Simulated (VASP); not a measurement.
Output of a VASP run:

OSZICAR:
```
...
DAV:   1    -0.378678191022E+02    0.25794E-03   -0.14679E-01   964   0.252E+00    0.117E-01
DAV:   2    -0.378681621517E+02   -0.34305E-03   -0.59978E-03  1060   0.605E-01    0.493E-02
DAV:   3    -0.378681387330E+02    0.23419E-04   -0.50688E-04  1300   0.219E-01    0.189E-02
DAV:   4    -0.378681365207E+02    0.22124E-05   -0.77523E-05  1478   0.922E-02    0.132E-02
DAV:   5    -0.378681379144E+02   -0.13937E-05   -0.97072E-06  1248   0.268E-02    0.708E-03
DAV:   6    -0.378681392278E+02   -0.13134E-05   -0.17819E-06   740   0.140E-02    0.419E-03
DAV:   7    -0.378681401620E+02   -0.93425E-06   -0.14027E-06   658   0.853E-03
  10 F= -.37868140E+02 E0= -.37868140E+02  d E =-.122633E-03
       N       E                     dE             d eps       ncg     rms          rms(c)
DAV:   1    -0.378681433204E+02   -0.40926E-05   -0.23633E-02  1256   0.155E+00    0.699E-02
DAV:   2    -0.378681796464E+02   -0.36326E-04   -0.10489E-03   976   0.288E-01    0.317E-02
DAV:   3    -0.378681756768E+02    0.39695E-05   -0.12724E-04  1432   0.101E-01    0.111E-02
DAV:   4    -0.378681753351E+02    0.34171E-06   -0.13728E-05  1358   0.273E-02    0.696E-03
DAV:   5    -0.378681751445E+02    0.19061E-06   -0.17309E-06   726   0.124E-02
  11 F= -.37868175E+02 E0= -.37868175E+02  d E =-.349825E-04
       N       E                     dE             d eps       ncg     rms          rms(c)
DAV:   1    -0.378681713779E+02    0.39572E-05   -0.15644E-03  1234   0.398E-01    0.176E-02
DAV:   2    -0.378681748103E+02   -0.34324E-05   -0.73857E-05   984   0.748E-02    0.790E-03
DAV:   3    -0.378681746703E+02    0.13993E-06   -0.85748E-06  1290   0.269E-02
  12 F= -.37868175E+02 E0= -.37868175E+02  d E =-.345083E-04
       N       E                     dE             d eps       ncg     rms          rms(c)
DAV:   1    -0.378681749511E+02   -0.14079E-06   -0.31673E-04  1274   0.181E-01    0.824E-03
DAV:   2    -0.378681751748E+02   -0.22369E-06   -0.14878E-05   996   0.344E-02    0.354E-03
DAV:   3    -0.378681750306E+02    0.14411E-06   -0.11104E-06   536   0.113E-02
  13 F= -.37868175E+02 E0= -.37868175E+02  d E =-.348686E-04
       N       E                     dE             d eps       ncg     rms          rms(c)
DAV:   1    -0.378682068775E+02   -0.31703E-04   -0.12352E-02  1234   0.114E+00    0.503E-02
DAV:   2    -0.378682167580E+02   -0.98805E-05   -0.67034E-04   948   0.231E-01    0.281E-02
DAV:   3    -0.378682035075E+02    0.13250E-04   -0.82502E-05  1428   0.851E-02    0.114E-02
DAV:   4    -0.378682016805E+02    0.18269E-05   -0.13766E-05  1402   0.334E-02    0.655E-03
DAV:   5    -0.378682017083E+02   -0.27796E-07   -0.23177E-06   748   0.150E-02
  14 F= -.37868202E+02 E0= -.37868202E+02  d E =-.266777E-04
       N       E                     dE             d eps       ncg     rms          rms(c)
DAV:   1    -0.378682813129E+02   -0.79632E-04   -0.11119E-01  1248   0.341E+00    0.151E-01
DAV:   2    -0.378683671683E+02   -0.85855E-04   -0.60201E-03   948   0.691E-01    0.848E-02
DAV:   3    -0.378682450894E+02    0.12208E-03   -0.74126E-04  1396   0.254E-01    0.342E-02
DAV:   4    -0.378682277793E+02    0.17310E-04   -0.12771E-04  1426   0.102E-01    0.200E-02
DAV:   5    -0.378682264942E+02    0.12852E-05   -0.24202E-05  1370   0.449E-02    0.840E-03
DAV:   6    -0.378682260444E+02    0.44980E-06   -0.56211E-06   980   0.210E-02
  15 F= -.37868226E+02 E0= -.37868226E+02  d E =-.510137E-04
```

**OUTCAR**
```
------------------------ aborting loop because EDIFF is reached ----------------------------------------
  FORCE on cell =-STRESS in cart. coord.  units (eV):
  Direction    XX          YY          ZZ          XY          YZ          ZX
  --------------------------------------------------------------------------------------
  Total       -0.0139151     -0.0139151     -0.0325936      0.0000000      0.0000000      0.0000000
  in kB       -0.3541580     -0.3541580     -0.8295492      0.0000000      0.0000000      0.0000000
  external PRESSURE =      -0.5126217 kB  Pullay stress =       0.0000000 kB
  volume of cell :       62.95
      direct lattice vectors                 reciprocal lattice vectors
     3.894265359  0.000000000  0.000000000     0.256787843  0.000000000  0.000000000
     0.000000000  3.894265359  0.000000000     0.000000000  0.256787843  0.000000000
     0.000000000 -0.000000000  4.150975359     0.000000000 -0.000000000  0.240907236
 POSITION                                       TOTAL-FORCE (eV/Angst)
 -----------------------------------------------------------------------------------
      1.94713      1.94713      2.22959         0.000000     -0.000000      0.001687
      0.00000     -0.00000      0.02241        -0.000000      0.000000     -0.005204
      1.94713      1.94713      0.44155         0.000000      0.000000     -0.008810
      0.00000      1.94713      2.54269         0.000000     -0.000000      0.006164
      1.94713     -0.00000      2.54269         0.000000     -0.000000      0.006164
 -----------------------------------------------------------------------------------
    total drift:                                0.000000      0.000000     -0.000089
  FREE ENERGIE OF THE ION-ELECTRON SYSTEM (eV)
  ---------------------------------------------------
  free  energy   TOTEN  =       -37.8682260444 eV

  energy  without entropy=      -37.8682260441  energy(sigma->0) =      -37.86822604

 reached required accuracy - stopping structural energy minimisation
```
(Selected blocks of OUTCAR.)

POSCAR:
```
PbTiO3
1
    3.9000000000     0.0000000000     0.0000000000
    0.0000000000     3.9000000000     0.0000000000
    0.0000000000     0.0000000000     4.1500000000
Ti Pb O
1 1 3
Direct
  0.5000000000   0.5000000000   0.5380000000
  0.0000000000   0.0000000000   0.0000000000
  0.5000000000   0.5000000000   0.1120000000
  0.0000000000   0.5000000000   0.6120000000
  0.5000000000   0.0000000000   0.6120000000
```

### Question
Write an INCAR and KPOINTS that could have produced this output.

### Answer
Several could match; the one computed here: the input of the run itself, PBE GGA, plane waves, VASP's PBE PAW potentials (set 64).

INCAR:
```
SYSTEM  =  PbTiO3
PREC  =  Accurate; ENCUT  =  400; LREAL  =  F
LASPH  =  T
EDIFF  =  1E-6; NELM  =  100; ALGO  =  Normal
LMAXMIX  =  4
ISMEAR  =  -1; SIGMA  =  0.05
GGA  =  PE
IBRION  =  2; NSW  =  50; ISIF  =  3
EDIFFG  =  -0.01
LWAVE  =  F; LCHARG  =  F
```

File KPOINTS:
```
Regular mesh
0
Gamma
  5 5 4
```

POTCAR, in this order: Ti_sv Pb_d O (PBE.64 set). Program: vasp_std.

At this cut-off the stress carries a Pulay error, which pulls relaxed volumes low.

The structure is a typed PbTiO3 crystal (P4mm). This run relaxes it. Symmetry was kept, so distortions that lower it aren't found. The run is one of a series of settings (EDIFFG = -0.01, IBRION = 2, ISIF = 3, NSW = 50 against the base run), some of them coarse on purpose.
